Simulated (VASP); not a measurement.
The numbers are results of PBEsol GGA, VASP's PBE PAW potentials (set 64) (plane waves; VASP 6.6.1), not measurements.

The input files of a VASP run:

### INCAR
```
! general
SYSTEM  = BPO4
PREC    = Accurate
ENCUT   = 520
LREAL   = .False.   ! projection in real space or not
LASPH   = .True.   ! aspherical one-centre terms
NBANDS  = 60

! electronic loop
EDIFF   = 1E-7
NELM    = 100
ALGO    = Normal   ! blocked Davidson

! smearing
ISMEAR  = 0   ! Gaussian
SIGMA   = 0.01   ! width (eV)

! functional
GGA     = PS

! output
LWAVE   = .False.
LCHARG  = .False.
NEDOS   = 1001   ! DOS grid

! other
LOPTICS = .True.
CSHIFT  = 0.1
```

### POSCAR
```
BPO4
1
   -2.1927217081     2.1927216294     3.3424759969
    2.1927217081    -2.1927216294     3.3424759969
    2.1927216294     2.1927217081    -3.3424759969
B P O
1 1 4
Direct
  0.7500000000   0.2500000000   0.5000000000
  0.0000000000   0.0000000000   0.0000000000
  0.3859145537   0.2628452446   0.3950223749
  0.8678228697   0.9908921788   0.6049776251
  0.0091078212   0.6140854463   0.8769306909
  0.7371547554   0.1321771303   0.1230693091
```

File KPOINTS:
```
K-points
0
Gamma
9 9 9
0 0 0
```

POTCAR, in this order: B P O (PBE.64 set). Program: vasp_std.

The resulting files:

**OUTCAR**
```
 ion  position               nearest neighbor table
   1  0.750  0.250  0.500-   4 1.47   6 1.47   5 1.47   3 1.47
   2  0.000  0.000  0.000-   5 1.54   3 1.54   4 1.54   6 1.54
   3  0.386  0.263  0.395-   1 1.47   2 1.54
   4  0.868  0.991  0.605-   1 1.47   2 1.54
   5  0.009  0.614  0.877-   1 1.47   2 1.54
   6  0.737  0.132  0.123-   1 1.47   2 1.54
  LATTYP: Found a body centered tetragonal cell.
 ALAT       =     4.3854433375
 C/A-ratio  =     1.5243503289
 Subroutine PRICEL returns:
 Original cell was already a primitive cell.
 Subroutine GETGRP returns: Found  4 space group operations
The static configuration has the point symmetry S_4 .
The dynamic configuration has the point symmetry S_4 .
 Subroutine INISYM returns: Found  4 space group operations
 Subroutine IBZKPT returns following result:
 Found    105 irreducible k-points:

 Following reciprocal coordinates:
            Coordinates               Weight
  0.000000  0.000000  0.000000      1.000000
  0.111111  0.000000  0.000000      8.000000
  0.222222  0.000000  0.000000      8.000000
  0.333333  0.000000  0.000000      8.000000
...
```

**OSZICAR**
```
       N       E                     dE             d eps       ncg     rms          rms(c)
DAV:   1     0.151942742465E+03    0.15194E+03   -0.14156E+04 12624   0.499E+02
DAV:   2    -0.458870510683E+02   -0.19783E+03   -0.18867E+03 15020   0.171E+02
DAV:   3    -0.521933803944E+02   -0.63063E+01   -0.62394E+01 15104   0.254E+01
DAV:   4    -0.522234254842E+02   -0.30045E-01   -0.30041E-01 14548   0.184E+00
DAV:   5    -0.522235910497E+02   -0.16557E-03   -0.16556E-03 14480   0.125E-01    0.228E+01
DAV:   6    -0.479120732439E+02    0.43115E+01   -0.26985E+00 13720   0.959E+00    0.104E+01
DAV:   7    -0.478952846904E+02    0.16789E-01   -0.58330E-01 14744   0.248E+00    0.410E+00
DAV:   8    -0.478781159525E+02    0.17169E-01   -0.20667E-02 14192   0.695E-01    0.811E-01
DAV:   9    -0.478785198362E+02   -0.40388E-03   -0.30596E-03 14376   0.240E-01    0.171E-01
DAV:  10    -0.478790480855E+02   -0.52825E-03   -0.39158E-04 14308   0.686E-02    0.112E-01
DAV:  11    -0.478791371297E+02   -0.89044E-04   -0.35759E-05 14736   0.231E-02    0.213E-02
DAV:  12    -0.478791524583E+02   -0.15329E-04   -0.72672E-06 14296   0.101E-02    0.590E-03
DAV:  13    -0.478791533444E+02   -0.88610E-06   -0.87119E-07 15024   0.332E-03    0.310E-03
DAV:  14    -0.478791533840E+02   -0.39606E-07   -0.48832E-08 12656   0.897E-04
   1 F= -.47879153E+02 E0= -.47879153E+02  d E =-.716025E-24
 imaginary and real dielectric function
```

### OUTCAR
```
------------------------ aborting loop because EDIFF is reached ----------------------------------------
  FORCE on cell =-STRESS in cart. coord.  units (eV):
  Direction    XX          YY          ZZ          XY          YZ          ZX
  --------------------------------------------------------------------------------------
  Total       -0.0256061     -0.0256061     -0.1049562     -0.0000001      0.0000000      0.0000000
  in kB       -0.6382027     -0.6382027     -2.6159144     -0.0000030      0.0000000      0.0000000
  external PRESSURE =      -1.2974399 kB  Pullay stress =       0.0000000 kB
  volume of cell :       64.28
      direct lattice vectors                 reciprocal lattice vectors
    -2.192721708  2.192721629  3.342475997    -0.000000004  0.228027117  0.149589705
     2.192721708 -2.192721629  3.342475997     0.228027117  0.000000004  0.149589705
     2.192721629  2.192721708 -3.342475997     0.228027113  0.228027121  0.000000000
 POSITION                                       TOTAL-FORCE (eV/Angst)
 -----------------------------------------------------------------------------------
     -0.00000      2.19272      1.67124         0.000000      0.000000     -0.000000
      0.00000      0.00000      0.00000         0.000000      0.000000     -0.000000
      0.59632      1.13603      0.84811         0.001800      0.005437      0.011628
      1.59640      1.05669      4.19059        -0.001800     -0.005437      0.011628
      3.24941      0.59632     -0.84811        -0.005437      0.001800     -0.011628
     -1.05669      1.59640      2.49436         0.005437     -0.001800     -0.011628
 -----------------------------------------------------------------------------------
    total drift:                               -0.000000     -0.000000     -0.000000
  FREE ENERGIE OF THE ION-ELECTRON SYSTEM (eV)
  ---------------------------------------------------
  free  energy   TOTEN  =       -47.8791533840 eV

  energy  without entropy=      -47.8791533840  energy(sigma->0) =      -47.87915338

 plasma frequency squared (from intraband transitions) (eV^2)
  --------------------------------------------------------------------------------------
       0.000      -0.000       0.000
      -0.000       0.000      -0.000
       0.000      -0.000       0.000

 plasma frequency squared (from interband transitions, int dw w eps(2)(w)) (eV^2)
  --------------------------------------------------------------------------------------
     481.336       0.000      -0.000      -0.080       0.000       0.000
      -0.000       0.080     481.336       0.000       0.000       0.000
       0.000      -0.000       0.000      -0.000     477.535       0.000
```
(Selected blocks of OUTCAR.)

The compound is BPO4 in the sg82 structure. It was relaxed first.
